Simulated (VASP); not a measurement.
# Si13P2Pt3Au2 in VASP: further runs, part 2 of 2

VASP 6.6.1. The steps go on from the part before.

**5. Single point, PBE**

Input file INCAR:

```
SYSTEM = Si13P2Pt3Au2
  PREC = Accurate
  ENCUT = 520
  EDIFF = 1E-7
  ISMEAR = -1
  SIGMA = 0.081
  LREAL = Auto
  LASPH = .True.
  NELM = 80
  ALGO = Normal
  ISIF = 2
  LWAVE = .False.
  LCHARG = .True.
  GGA = PE
  LELF = .True.
  LVHAR = .True.
  ISYM = 0
  NBANDS = 73
```

Input file KPOINTS:

```
Automatic mesh
0
Gamma
  1 1 1
  0.25 0.25 0.25
```

Input file POSCAR:

```
Si13P2Pt3Au2
1.0
    6.4794480000     -0.0023350000     -0.0331270000
   -0.0023350000      6.7843160000      0.1466780000
   -0.0331270000      0.1466780000      7.1568870000
Si Pt P Au
13 3 2 2
Direct
    0.5453075104      0.4274963693      0.8179265775
    0.9457454136      0.4887375856      1.0741699089
    0.5301421324      0.9537391189      0.2153650703
    0.0864021306      0.8766232939      0.4813353755
    0.1108647938      0.3928940033      0.7668143582
    0.0526432045      0.0740075929      0.1720982357
    0.3503751500      0.6377988948      1.0591150610
    0.3410748340      0.6804005052      0.7107771858
    0.5304676241      0.2716383845      0.3371603361
    0.7755225532      0.0858206238      0.4728971881
    0.0964388612      0.9041826347      0.8253485111
    0.7159959289      0.5561886587      0.3074437471
    0.8140068526      0.1651145416      0.8119518911
    0.3351045111      0.1323692249      0.6523733509
    0.3858113164      0.2122022053      0.0346204120
    0.8174815107      0.8612790785      0.0300616759
    0.6167197779      0.8780210393      0.7232635790
    0.8282202733      0.6201841996      0.6064256813
    0.3463374029      0.6940003057      0.3744891518
    0.0814339266      0.3675008509      0.4262619169
```

Launch:

```bash
> cat potpaw_PBE.64/Si/POTCAR potpaw_PBE.64/Pt/POTCAR potpaw_PBE.64/P/POTCAR potpaw_PBE.64/Au/POTCAR > POTCAR
> mpirun -np 1 vasp_std > vasp.out
```

It took 37 s on 1 thread of Intel Xeon 6975P-C (Granite Rapids), shared host; peak memory 0.33 GiB.

The run converged. Its results:

```yaml
Free_energy: -102.7241 eV
Pressure: 9.6 GPa
Largest_force: 2.412 eV/Å
```

Forces in eV/Å, atoms in the order of the input:
```
Si   0.741 -0.584 -0.408
Si   1.049  0.063 -0.531
Si   1.351 -1.153 -0.382
Si  -1.804  1.204  0.269
Si  -0.221 -0.221  0.304
Si   0.699  0.737  0.691
Si  -0.828 -1.035 -1.663
Si  -0.240 -0.566  0.484
Si  -2.201  0.824  0.543
Si   0.989 -0.616  0.966
Si   1.116  0.396  0.246
Si  -0.141  1.424  0.586
Si  -0.155  0.508 -0.272
Pt   0.663 -0.006  0.252
Pt  -1.633  0.058  0.847
Pt  -0.791 -0.562 -0.237
P   -0.033  0.414 -0.207
P    0.553  0.318 -0.169
Au   0.773 -1.102  0.051
Au   0.114 -0.102 -1.371
```

Stress tensor (GPa, compression positive):
```
11.63 -3.09 -0.14
-3.09  7.39  3.88
-0.14  3.88  9.70
```

Levels at points of the mesh, in eV from the Fermi level:
```tsv
k point	band 53	band 54	band 55	band 56	band 57	band 58	band 59	band 60	band 61	band 62
(0.25, 0.25, 0.25)	-1.26	-1.11	-0.89	-0.55	-0.12	0.12	0.45	0.73	0.94	1.30
```

Caveat: the k points lie up to 0.97 Å⁻¹ apart; the atoms stand as in a frame of molecular dynamics; spin-orbit coupling is left out, which moves the levels of the heavy elements.

**6. Single point, PBE**

Input file INCAR:

```
SYSTEM = Si13P2Pt3Au2
PREC = Accurate
ENCUT = 520
EDIFF = 1E-7
ISMEAR = -1
SIGMA = 0.081
LREAL = Auto
LASPH = .True.
NELM = 60
ALGO = Normal
ISIF = 2
LWAVE = .False.
LCHARG = .True.
GGA = PE
LELF = .True.
LVHAR = .True.
ISYM = 0
NBANDS = 73
```

KPOINTS is that of step 5.

Input file POSCAR:

```
Si13P2Pt3Au2
1.0
    6.4794480000     -0.0023350000     -0.0331270000
   -0.0023350000      6.7843160000      0.1466780000
   -0.0331270000      0.1466780000      7.1568870000
Si Pt P Au
13 3 2 2
Direct
    0.6018727073      0.3755656964      0.8837794997
    0.8612249746      0.5222686704      1.0804160350
    0.5442010729      0.9130760994      0.2550342870
    0.1404233050      0.9514885488      0.5013969573
    0.1129648993      0.4373545120      0.7544591529
    0.0009314086      0.1062664168      0.1872756841
    0.2066323672      0.4882683878      1.0971887470
    0.3778504803      0.6441195925      0.7860512370
    0.5304372966      0.3259569614      0.3722272101
    0.7708367070      0.1011623249      0.4892125892
    0.2063823552      0.9160326707      0.8967247895
    0.7407224579      0.6035974106      0.3695851914
    0.8769693901      0.1580679391      0.7932946651
    0.3911400110      0.1555927254      0.6699988788
    0.3907157699      0.1893212599      0.0756014420
    0.8167422211      0.8701025301      0.0412371078
    0.6145387992      0.8861287409      0.7576020462
    0.8884347969      0.7061929897      0.6316632083
    0.3467894295      0.6824047237      0.4355558965
    0.1155985890      0.3495220761      0.4152477516
```

Potentials or basis: VASP PAW PBE potentials, release 64 (Si, Pt, P, Au).

Launch:

```bash
> cat potpaw_PBE.64/Si/POTCAR potpaw_PBE.64/Pt/POTCAR potpaw_PBE.64/P/POTCAR potpaw_PBE.64/Au/POTCAR > POTCAR
> mpirun -np 1 vasp_std > vasp.out
```

Run time: 34 s. Hardware: 1 thread of Intel Xeon 6975P-C (Granite Rapids), shared host; peak memory 0.33 GiB.

Results (log left out):

```
Free energy   : -103.9593 eV
Pressure      : 10.7 GPa
Largest force : 2.481 eV/Å
```

Forces on the atoms (eV/Å):
```
Si   0.611  0.649 -0.225
Si  -0.721 -0.218 -0.695
Si   0.700  0.666 -0.801
Si  -0.775  0.095  0.316
Si  -1.138 -1.453 -0.818
Si   1.253  0.375  0.462
Si   1.097  0.617 -0.315
Si   0.927 -0.287  0.297
Si  -0.943 -0.243 -0.405
Si   0.146 -0.640  0.219
Si  -1.369  1.102  0.512
Si  -0.104  0.271 -0.196
Si   0.255  0.084  0.538
Pt  -0.356  0.341  0.799
Pt  -1.565 -1.063  1.605
Pt   0.490  0.454 -0.946
P    1.666  0.083 -0.257
P   -0.055 -0.115  0.459
Au   0.549 -1.123 -0.928
Au  -0.666  0.404  0.379
```

Stress tensor (GPa, compression positive):
```
13.14 -0.93  0.59
-0.93 11.53  3.49
 0.59  3.49  7.39
```

Levels at points of the mesh, in eV from the Fermi level:
| k point | band 54 | band 55 | band 56 | band 57 | band 58 | band 59 | band 60 | band 61 |
| --- | --- | --- | --- | --- | --- | --- | --- | --- |
| (0.25, 0.25, 0.25) | -1.05 | -0.84 | -0.60 | -0.24 | 0.24 | 0.55 | 0.64 | 1.10 |

Caveat: the k points lie up to 0.97 Å⁻¹ apart; the atoms stand as in a frame of molecular dynamics; spin-orbit coupling is left out, which moves the levels of the heavy elements.

**7. Summary**

| cell | smearing | pressure (GPa) | largest force (eV/Å) |
| --- | --- | --- | --- |
| as given, atomic positions A | fermi-dirac 0.1456 eV | 11.1 | 5.09 |
| as given, atomic positions B | fermi-dirac 0.1456 eV | 8.8 | 2.17 |
| as given, atomic positions C | fermi-dirac 0.1456 eV | 13.0 | 2.85 |
| as given, atomic positions D | fermi-dirac 0.081 eV | 9.6 | 2.41 |
| as given, atomic positions E | fermi-dirac 0.081 eV | 10.7 | 2.48 |

Alike in all rows: task single point; level PBE; potentials or basis VASP PAW PBE potentials, release 64 (Si, Pt, P, Au); no spin polarisation; k mesh 1 × 1 × 1, shifted; cutoff (eV) 520.

Caveats: all runs use coarse meshes; the atoms stand as in a frame of molecular dynamics; spin-orbit coupling is left out, which moves the levels of the heavy elements.

Absolute energies hang on the potentials; compare differences alone.
